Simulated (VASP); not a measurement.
# ZrTl3 (P1) in VASP: single point with r2SCAN

Aim: the single point of ZrTl3 with r2SCAN.

All numbers are computed with VASP 6.6.1; they aren't measurements. Logs are shortened: lines on timing, memory, paths and dates and some standing lists are left out, and cuts for length are marked.

**1. The crystal as given**

The typed cell holds 4 atoms: a = 4.660 Å, b = 4.617 Å, c = 4.421 Å, α = 91.57°, β = 88.44°, γ = 88.16°.

The cell was built by a generator and needn't be a form met in nature.

**2. Single point, r2SCAN**

Input file POSCAR:

```
ZrTl3
1.0
    4.6589746200      0.0747047100      0.0624487900
    0.0747047100      4.6163537800     -0.0623517800
    0.0624487900     -0.0623517800      4.4199721100
Zr Tl
1 3
Direct
    0.9977600000      0.9708970000      0.9995980000
    0.0066230000      0.5059560000      0.4920480000
    0.4950820000      0.0135090000      0.5068500000
    0.5117010000      0.5279070000      0.9640920000
```

Input file INCAR.step1:

```
  ALGO = Normal
  EDIFF = 1E-4
  ENCUT = 520
  GGA = PE
  ISMEAR = -1
  LASPH = True
  LCHARG = False
  LREAL = False
  LWAVE = True
  NBANDS = 34
  NELM = 100
  PREC = Accurate
  SIGMA = 0.1
```

Input file INCAR.step2:

```
  ALGO = Normal
  EDIFF = 1E-6
  ENCUT = 520
  ISIF = 2
  ISMEAR = -1
  ISTART = 1
  LASPH = True
  LCHARG = True
  LELF = True
  LMIXTAU = True
  LREAL = False
  LVHAR = True
  LWAVE = False
  METAGGA = R2SCAN
  NBANDS = 34
  NELM = 100
  PREC = Accurate
  SIGMA = 0.1
```

Input file KPOINTS:

```
Automatic mesh
0
Gamma
  4 4 4
  0.5 0 0.5
```

Potentials or basis: VASP PAW PBE potentials, release 64 (Zr_sv, Tl_d).

Run with:

```sh
> cat potpaw_PBE.64/Zr_sv/POTCAR potpaw_PBE.64/Tl_d/POTCAR > POTCAR
> cp INCAR.step1 INCAR
> mpirun -np 1 vasp_std > vasp.out
> cp INCAR.step2 INCAR
> mpirun -np 1 vasp_std > vasp.out
```

OUTCAR:

```text
EDIFF = 1E-6
   ENCUT = 520
   ISIF = 2
   ISMEAR = -1
   ISTART = 1
   LASPH = True
   LREAL = False
   METAGGA = R2SCAN
   NELM = 100
   PREC = Accurate

 ion  position               nearest neighbor table
   1  0.998  0.971  1.000-   2 3.06   4 3.10   2 3.10   4 3.10   3 3.15   3 3.20   3 3.25   2 3.25
                             3 3.28   4 3.38   2 3.38   4 3.57
   2  0.007  0.506  0.492-   1 3.06   4 3.07   1 3.10   3 3.17   4 3.19   1 3.25   4 3.28   3 3.29
                             3 3.32   4 3.33   3 3.35   1 3.38
   3  0.495  0.014  0.507-   4 3.06   4 3.08   1 3.15   2 3.17   1 3.20   4 3.24   1 3.25   1 3.28
                             2 3.29   2 3.32   2 3.35   4 3.42
   4  0.512  0.528  0.964-   3 3.06   2 3.07   3 3.08   1 3.10   1 3.10   2 3.19   3 3.24   2 3.28
                             2 3.33   1 3.38   3 3.42   1 3.57

  LATTYP: Found a triclinic cell.
 ALAT       =     7.9977985581
 B/A-ratio  =     0.5826593325
 C/A-ratio  =     0.5527587305
 COS(alpha) =     0.0272951537
 COS(beta)  =     0.5528590068
 COS(gamma) =     0.6162342999

  Lattice vectors:

 A1 = (  -4.7961281200,  -4.6287067100,  -4.4200691200)
 A2 = (  -4.6589746200,  -0.0747047100,  -0.0624487900)
 A3 = (  -0.0624487900,   0.0623517800,  -4.4199721100)

Analysis of symmetry for initial positions (statically):
=====================================================================
 Subroutine PRICEL returns:
 Original cell was already a primitive cell.

 Routine SETGRP: Setting up the symmetry group for a
 triclinic supercell.

 Subroutine GETGRP returns: Found  1 space group operations
 (whereof  1 operations were pure point group operations)
 out of a pool of  2 trial point group operations.

The static configuration has the point symmetry C_1 .

Analysis of symmetry for dynamics (positions and initial velocities):
=====================================================================
 Subroutine PRICEL returns:
 Original cell was already a primitive cell.

 Routine SETGRP: Setting up the symmetry group for a
 triclinic supercell.

 Subroutine GETGRP returns: Found  1 space group operations
 (whereof  1 operations were pure point group operations)
 out of a pool of  2 trial point group operations.

The dynamic configuration has the point symmetry C_1 .

 Subroutine INISYM returns: Found  1 space group operations
 (whereof  1 operations are pure point group operations),
 and found     1 'primitive' translations

----------------------------------------------------------------------------------------

                                     Primitive cell

  volume of cell :      95.0011

  direct lattice vectors                    reciprocal lattice vectors
     4.658974620  0.074704710  0.062448790     0.214737224 -0.003516660 -0.003083583
     0.074704710  4.616353780 -0.062351780    -0.003516660  0.216720052  0.003106918
     0.062448790 -0.062351780  4.419972110    -0.003083583  0.003106918  0.226333167

  length of vectors
     4.659991969  4.617379209  4.420852978     0.214788153  0.216770849  0.226375494

  position of ions in fractional coordinates (direct lattice)
     0.997760000  0.970897000  0.999598000
     0.006623000  0.505956000  0.492048000
     0.495082000  0.013509000  0.506850000
     0.511701000  0.527907000  0.964092000

  ion indices of the primitive-cell ions
   primitive index   ion index
                 1           1
                 2           2
                 3           3
                 4           4

----------------------------------------------------------------------------------------

 KPOINTS: Automatic mesh

Automatic generation of k-mesh.
 Grid dimensions read from file:
 generate k-points for:    4    4    4

 Generating k-lattice:

  Cartesian coordinates                     Fractional coordinates (reciprocal lattice)
     0.053684306 -0.000879165 -0.000770896     0.250000000  0.000000000 -0.000000000
    -0.000879165  0.054180013  0.000776730     0.000000000  0.250000000  0.000000000
    -0.000770896  0.000776730  0.056583292     0.000000000 -0.000000000  0.250000000

  Length of vectors
     0.053697038  0.054192712  0.056593873

  Shift w.r.t. Gamma in fractional coordinates (k-lattice)
     0.500000000  0.000000000  0.500000000

 Subroutine IBZKPT returns following result:
 ===========================================

 Found     32 irreducible k-points:

 Following reciprocal coordinates:
            Coordinates               Weight
  0.125000 -0.000000  0.125000      2.000000
  0.375000  0.000000  0.125000      2.000000
 -0.375000  0.000000  0.125000      2.000000
 -0.125000 -0.000000  0.125000      2.000000
  0.125000  0.250000  0.125000      2.000000
  0.375000  0.250000  0.125000      2.000000
[... 16 lines left out ...]
 -0.375000  0.250000  0.375000      2.000000
 -0.125000  0.250000  0.375000      2.000000
 [... further k-points ...]
   k-points           NKPTS =     32   k-points in BZ     NKDIM =     32   number of bands    NBANDS=     34
   number of dos      NEDOS =    301   number of ions     NIONS =      4
   total plane-waves  NPLWV =  46656
   dimension x,y,z NGX =    36 NGY =   36 NGZ =   36
   dimension x,y,z NGXF=    72 NGYF=   72 NGZF=   72
   ions per type =               1   3
   NGX,Y,Z   is equivalent  to a cutoff of  12.84, 12.96, 13.54 a.u.
   NGXF,Y,Z  is equivalent  to a cutoff of  25.69, 25.92, 27.08 a.u.
 SYSTEM =  unknown system
   PREC   = accura    normal or accurate (medium, high low for compatibility)
   ISTART =      1    job   : 0-new  1-cont  2-samecut
   ICHARG =      0    charge: 1-file 2-atom 10-const
   ISPIN  =      1    spin polarized calculation?
   LNONCOLLINEAR =      F non collinear calculations
   LSORBIT =      F    spin-orbit coupling
   LASPH  =      T    aspherical Exc in radial PAW
   ENCUT  =  520.0 eV  38.22 Ry    6.18 a.u.   8.66  8.59  8.22*2*pi/ulx,y,z
   NELM   =    100;   NELMIN=  2; NELMDL=  0     # of ELM steps
   EDIFF  = 0.1E-05   stopping-criterion for ELM
   LREAL  =      F    real-space projection
   EDIFFG = 0.1E-04   stopping-criterion for IOM
   NSW    =      0    number of steps for IOM
   IBRION =     -1    ionic relax: 0-MD 1-quasi-New 2-CG
   NFREE  =      0    steps in history (QN), initial steepest desc. (CG)
   ISIF   =      2    stress and relaxation
   ISYM   =      2    0-nonsym 1-usesym 2-fastsym
   POTIM  = 0.5000    time-step for ionic-motion
   TEBEG  =    0.0;   TEEND  =   0.0 temperature during run
   PSTRESS=    0.0 pullay stress
   NELECT =      51.0000    total number of electrons
   NUPDOWN=      -1.0000    fix difference up-down
   EMIN   =  10.00;   EMAX   =-10.00  energy-range for DOS
   EFERMI =   0.00;   METHOD = LEGACY
   ISMEAR =    -1;   SIGMA  =   0.10  broadening in eV -4-tet -1-fermi 0-gaus
   EFERMI_NEDOS =   21; number of points for ismear=-14 and -15
   IALGO  =     38    algorithm
   IMIX   =      4    mixing-type and parameters
     AMIX     =   0.40;   BMIX     =  1.00
     AMIX_MAG =   1.60;   BMIX_MAG =  1.00
  volume/ion in A,a.u.               =      23.75       160.27
  Fermi-wavevector in a.u.,A,eV,Ry     =   1.330522  2.514322 24.086240  1.770289
  Thomas-Fermi vector in A             =   2.459602
   LORBIT       =      0    0 simple, 1 ext, 2 COOP (PROOUT), +10 PAW based schemes
   METAGGA = R2SCAN    functional components
   LHFCALC =     F    Hartree Fock is set to
   AEXX    =    0.0000 exact exchange contribution
   IVDW    =     0    specifies the selected vdW correction
   LEPSILON=     F    determine dielectric tensor
   LRPA    =     F    only Hartree local field effects (RPA)
 non-spin polarized calculation
  energy-cutoff  :      520.00
  volume of cell :       95.00
 maximum number of plane-waves:      2576
   NGX = 17   NGY = 17   NGZ = 17

 number of electron      51.0000006 magnetization

 Free energy of the ion-electron system (eV)
  ---------------------------------------------------
  ext. energy  EPLUGINS =         0.00000000
  ---------------------------------------------------
  free energy    TOTEN  =      -181.84559551 eV

  energy without entropy =     -181.76727416  energy(sigma->0) =     -181.80643483

 E-fermi :   9.0483     XC(G=0): -11.9842

 val. band max:        9.0474525845   @ k =   0.1250   0.2500   0.1250
 cond. band min:       9.0506124492   @ k =   0.3750   0.0000   0.1250
 fundamental gap:      0.0031598647
 Fermi energy:         9.0483144175

 k-point     1 :       0.1250   -0.0000    0.1250
  band No.  band energies     occupation
      1     -42.6740      2.00000
      2     -20.0385      2.00000
      3     -20.0180      2.00000
      4     -19.9801      2.00000
      5      -4.0608      2.00000
      6      -4.0368      2.00000
[... 26 lines left out ...]
     33      13.8021      0.00000
     34      14.2359      0.00000

 k-point     2 :       0.3750    0.0000    0.1250
  band No.  band energies     occupation
      1     -42.6738      2.00000
      2     -20.0448      2.00000
      3     -20.0203      2.00000
      4     -19.9827      2.00000
      5      -3.9907      2.00000
      6      -3.8644      2.00000
[... 26 lines left out ...]
     33      14.4547      0.00000
     34      15.3168      0.00000

 k-point     3 :      -0.3750    0.0000    0.1250
  band No.  band energies     occupation
      1     -42.6738      2.00000
      2     -20.0449      2.00000
      3     -20.0199      2.00000
      4     -19.9838      2.00000
      5      -3.9857      2.00000
      6      -3.8353      2.00000
[... 26 lines left out ...]
     33      14.1593      0.00000
     34      15.2988      0.00000
[... 704 lines left out ...]
 k-point    23 :      -0.3750    0.2500    0.3750
  band No.  band energies     occupation
      1     -42.6732      2.00000
      2     -20.0446      2.00000
      3     -20.0272      2.00000
      4     -19.9925      2.00000
      5      -3.8514      2.00000
      6      -3.7805      2.00000
[... 26 lines left out ...]
     33      15.0370      0.00000
     34      16.2263      0.00000

 k-point    24 :      -0.1250    0.2500    0.3750
  band No.  band energies     occupation
      1     -42.6734      2.00000
      2     -20.0417      2.00000
      3     -20.0272      2.00000
      4     -19.9918      2.00000
      5      -3.8368      2.00000
      6      -3.7670      2.00000
[... 26 lines left out ...]
     33      14.6407      0.00000
     34      15.4746      0.00000

 [... further k-points ...]
[... 5 lines left out ...]
  --------------------------------------------------------------------------------------
  -------------------------------------------------------------------------------------
  Total        2.1507520      1.8090682      1.6260717     -0.2336642      0.1978660     -0.2591396
  in kB       36.2720746     30.5096345     27.4234287     -3.9407073      3.3369772     -4.3703464
  external PRESSURE =      31.4017126 kB  Pullay stress =       0.0000000 kB

 VOLUME and BASIS-vectors are now :
 -----------------------------------------------------------------------------
  energy-cutoff  :      520.00
  volume of cell :       95.00
      direct lattice vectors                 reciprocal lattice vectors
     4.658974620  0.074704710  0.062448790     0.214737224 -0.003516660 -0.003083583
     0.074704710  4.616353780 -0.062351780    -0.003516660  0.216720052  0.003106918
     0.062448790 -0.062351780  4.419972110    -0.003083583  0.003106918  0.226333167

 POSITION                                       TOTAL-FORCE (eV/Angst)
 -----------------------------------------------------------------------------------
      4.78349      4.49421      4.41997        -0.015028      0.717237      0.156689
      0.09938      2.30549      2.14370         0.042745     -0.411577     -0.402762
      2.33924      0.06774      2.27034         0.084947      0.218772     -0.511679
      2.48365      2.41512      4.26030        -0.112663     -0.524431      0.757752
 -----------------------------------------------------------------------------------
    total drift:                               -0.000559     -0.000176      0.000078

  FREE ENERGIE OF THE ION-ELECTRON SYSTEM (eV)
  ---------------------------------------------------
  free  energy   TOTEN  =      -181.8455955081 eV

  energy  without entropy=     -181.7672741589  energy(sigma->0) =     -181.80643483
```

It took 1.8 min on 1 thread of Intel Xeon 6975P-C (Granite Rapids), shared host; peak memory 0.26 GiB.

What came out:

| Quantity | Value |
| --- | --- |
| Free energy | -181.8456 eV |
| Pressure | 3.1 GPa |
| Largest force | 0.928 eV/Å |
| Band gap on the k mesh | none (metal or under the smearing width) |

Forces in eV/Å, atoms in the order of the input:
```
Zr  -0.015  0.717  0.157
Tl   0.043 -0.412 -0.403
Tl   0.085  0.219 -0.512
Tl  -0.113 -0.524  0.758
```

Stress tensor (GPa, compression positive):
```
 3.63 -0.39 -0.44
-0.39  3.05  0.33
-0.44  0.33  2.74
```

Caveat: the PAW data sets were made with another functional, which shifts forces and pressure a little.
